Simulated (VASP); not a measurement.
Calculation: PBE GGA, VASP's PBE PAW potentials (set 64) (plane waves; VASP 6.6.1).

The input files of a VASP run:

**KPOINTS**
```
k-points along high-symmetry lines
12
Line-mode
Reciprocal
  0.000000   0.000000   0.000000 ! GAMMA
  0.500000   0.500000   0.500000 ! T

  0.500000   0.500000   0.500000 ! T
  0.523034   0.476966   0.500000 ! H_2

  0.500000  -0.476966   0.476966 ! H_0
  0.500000   0.000000   0.000000 ! L

  0.500000   0.000000   0.000000 ! L
  0.000000   0.000000   0.000000 ! GAMMA

  0.000000   0.000000   0.000000 ! GAMMA
  0.488483  -0.488483   0.000000 ! S_0

  0.511517   0.000000   0.488483 ! S_2
  0.500000   0.000000   0.500000 ! F

  0.500000   0.000000   0.500000 ! F
  0.000000   0.000000   0.000000 ! GAMMA
```

### POSCAR
```
CsGeI3
1
    4.2603256096     2.4597006577     3.6971317372
   -4.2603256096     2.4597006577     3.6971317372
    0.0000000000    -4.9194002516     3.6971317059
I Cs Ge
3 1 1
Direct
  0.5047411278   0.9964718031   0.5047411278
  0.5047411278   0.5047411278   0.9964718031
  0.9964718031   0.5047411278   0.5047411278
  0.0104864523   0.0104864523   0.0104864523
  0.5455894889   0.5455894889   0.5455894889
```

**INCAR**
```
! general
SYSTEM  = CsGeI3
PREC    = Accurate
ENCUT   = 400
LREAL   = .False.
LASPH   = .True.
ICHARG  = 11

! electronic loop
EDIFF   = 1E-6
NELM    = 100
ALGO    = Normal
LMAXMIX = 4

! smearing
ISMEAR  = 0
SIGMA   = 0.05

! functional
GGA     = PE

! output
LWAVE   = .False.
LCHARG  = .False.
```

POTCAR, in this order: I Cs_sv Ge_d (PBE.64 set). Program: vasp_std. Read from the step before: CHGCAR.

What VASP printed:

### OUTCAR
```
 ion  position               nearest neighbor table
   1  0.505  0.996  0.505-   5 2.78
   2  0.505  0.505  0.996-   5 2.78
   3  0.996  0.505  0.505-   5 2.78
   4  0.010  0.010  0.010-
   5  0.546  0.546  0.546-   2 2.78   1 2.78   3 2.78
  LATTYP: Found a trigonal (rhomboedric) cell.
 ALAT       =     6.1538022138
 COS(alpha) =     0.0414196098
 Subroutine PRICEL returns:
 Original cell was already a primitive cell.
 Subroutine GETGRP returns: Found  6 space group operations
The static configuration has the point symmetry C_3v.
The dynamic configuration has the point symmetry C_3v.
 Subroutine INISYM returns: Found  6 space group operations
   k-points           NKPTS =     84   k-points in BZ     NKDIM =     84   number of bands    NBANDS=     26
   number of dos      NEDOS =    301   number of ions     NIONS =      5
   total plane-waves  NPLWV =  64000
   dimension x,y,z NGX =    40 NGY =   40 NGZ =   40
   dimension x,y,z NGXF=    80 NGYF=   80 NGZF=   80
   ions per type =               3   1   1
   PREC   = accura    normal or accurate (medium, high low for compatibility)
   ISTART =      0    job   : 0-new  1-cont  2-samecut
   ICHARG =     11    charge: 1-file 2-atom 10-const
   ISPIN  =      1    spin polarized calculation?
   LNONCOLLINEAR =      F non collinear calculations
   LSORBIT =      F    spin-orbit coupling
   INIWAV =      1    electr: 0-lowe 1-rand  2-diag
   ENCUT  =  400.0 eV  29.40 Ry    5.42 a.u.  10.04 10.04 10.04*2*pi/ulx,y,z
   NELM   =    100;   NELMIN=  2; NELMDL= -5     # of ELM steps
   EDIFF  = 0.1E-05   stopping-criterion for ELM
   LREAL  =      F    real-space projection
   NLSPLINE    = F    spline interpolate recip. space projectors
   LMAXMIX     =    4 max onsite mixed and CHGCAR
   VOSKOWN=      0    Vosko Wilk Nusair interpolation
   EDIFFG = 0.1E-04   stopping-criterion for IOM
   NSW    =      0    number of steps for IOM
   NBLOCK =      1;   KBLOCK =      1    inner block; outer block
   IBRION =     -1    ionic relax: 0-MD 1-quasi-New 2-CG
   NFREE  =      0    steps in history (QN), initial steepest desc. (CG)
   ISIF   =      2    stress and relaxation
   ISYM   =      2    0-nonsym 1-usesym 2-fastsym
   TEIN   =    0.0    initial temperature
   TEBEG  =    0.0;   TEEND  =   0.0 temperature during run
   SMASS  =  -3.00    Nose mass-parameter (am)
   PSTRESS=    0.0 pullay stress
   NELECT =      44.0000    total number of electrons
   EFERMI =   0.00;   METHOD = LEGACY
   ISMEAR =     0;   SIGMA  =   0.05  broadening in eV -4-tet -1-fermi 0-gaus
   IALGO  =     38    algorithm
   LDIAG  =      T    sub-space diagonalisation (order eigenvalues)
   IMIX   =      4    mixing-type and parameters
     AMIX     =   0.40;   BMIX     =  1.00
     AMIX_MAG =   1.60;   BMIX_MAG =  1.00
     AMIN     =   0.10
   GGA     = PE    functional components
   VOSKOWN =     0    Vosko Wilk Nusair interpolation
   LHFCALC =     F    Hartree Fock is set to
   LHFONE  =     F    Hartree Fock one center treatment
   AEXX    =    0.0000 exact exchange contribution
   IVDW    =     0    specifies the selected vdW correction
   LEPSILON=     F    determine dielectric tensor
   LRPA    =     F    only Hartree local field effects (RPA)
  energy-cutoff  :      400.00
  volume of cell :      232.46
      direct lattice vectors                 reciprocal lattice vectors
     4.260325610  2.459700658  3.697131737     0.117361922  0.067758932  0.090159976
    -4.260325610  2.459700658  3.697131737    -0.117361922  0.067758932  0.090159976
     0.000000000 -4.919400252  3.697131706     0.000000000 -0.135517865  0.090159996
 k-point     1 :   0.0000 0.0000 0.0000  plane waves:    4201
 k-point     2 :   0.0455 0.0455 0.0455  plane waves:    4182
 k-point     3 :   0.0909 0.0909 0.0909  plane waves:    4194
 k-point     4 :   0.1364 0.1364 0.1364  plane waves:    4215
 k-point     5 :   0.1818 0.1818 0.1818  plane waves:    4206
 k-point     6 :   0.2273 0.2273 0.2273  plane waves:    4206
...
```

File OSZICAR:
```
       N       E                     dE             d eps       ncg     rms          rms(c)
DAV:   1     0.334730148890E+03    0.33473E+03   -0.16346E+04  4776   0.165E+03
DAV:   2     0.367602892228E+02   -0.29797E+03   -0.29171E+03  5092   0.370E+02
DAV:   3    -0.109947089884E+02   -0.47755E+02   -0.46493E+02  5302   0.133E+02
DAV:   4    -0.131928411497E+02   -0.21981E+01   -0.21876E+01  5280   0.325E+01
DAV:   5    -0.132658828509E+02   -0.73042E-01   -0.72986E-01  6690   0.612E+00
DAV:   6    -0.132668353516E+02   -0.95250E-03   -0.95241E-03  6004   0.553E-01
DAV:   7    -0.132668592563E+02   -0.23905E-04   -0.23904E-04  6694   0.893E-02
DAV:   8    -0.132668599866E+02   -0.73037E-06   -0.73037E-06  5280   0.121E-02
   1 F= -.13266860E+02 E0= -.13266860E+02  d E =-.336092E-15
```

### OUTCAR
```
 val. band max:        1.6935176446   @ k =   0.5000   0.5000   0.5000

 cond. band min:       2.8500362934   @ k =   0.5000   0.5000   0.5000



 k-point     1 :       0.0000    0.0000    0.0000
  band No.  band energies     occupation
      1     -22.9442      2.00000
      2     -22.9442      2.00000
      3     -22.9314      2.00000
      4     -22.9314      2.00000
      5     -22.9257      2.00000
      6     -19.7224      2.00000
      7     -10.9067      2.00000
      8     -10.0939      2.00000
      9     -10.0939      2.00000
     10      -6.5232      2.00000
     11      -6.5223      2.00000
     12      -6.5223      2.00000
     13      -5.2085      2.00000
     14      -2.0744      2.00000
     15      -2.0744      2.00000
     16      -1.6990      2.00000
     17       0.1055      2.00000
     18       0.1055      2.00000
     19       0.3236      2.00000
     20       0.3829      2.00000
     21       0.4168      2.00000
     22       0.4168      2.00000
     23       4.7815      0.00000
     24       5.1855      0.00000
     25       5.6110      0.00000
     26       5.6568      0.00000

 k-point     2 :       0.0455    0.0455    0.0455
  band No.  band energies     occupation
      1     -22.9442      2.00000
      2     -22.9442      2.00000
      3     -22.9314      2.00000
      4     -22.9314      2.00000
      5     -22.9257      2.00000
      6     -19.7224      2.00000
      7     -10.8998      2.00000
      8     -10.0974      2.00000
      9     -10.0974      2.00000
     10      -6.5222      2.00000
     11      -6.5222      2.00000
     12      -6.5221      2.00000
     13      -5.2413      2.00000
     14      -2.0503      2.00000
     15      -2.0503      2.00000
     16      -1.6630      2.00000
     17       0.0846      2.00000
     18       0.0846      2.00000
     19       0.3323      2.00000
     20       0.3585      2.00000
     21       0.4190      2.00000
     22       0.4190      2.00000
     23       4.8449      0.00000
...
```

The density is held fixed in this step, so its total energy and stress have no physical meaning. Unless said otherwise, spin-orbit coupling is left out, though it shifts the bands of the heavy elements here.

The structure comes from a measured CsGeI3 entry (R3m) of the Crystallography Open Database, whose conditions weren't checked. It was relaxed first, which changed the volume by +9 %.
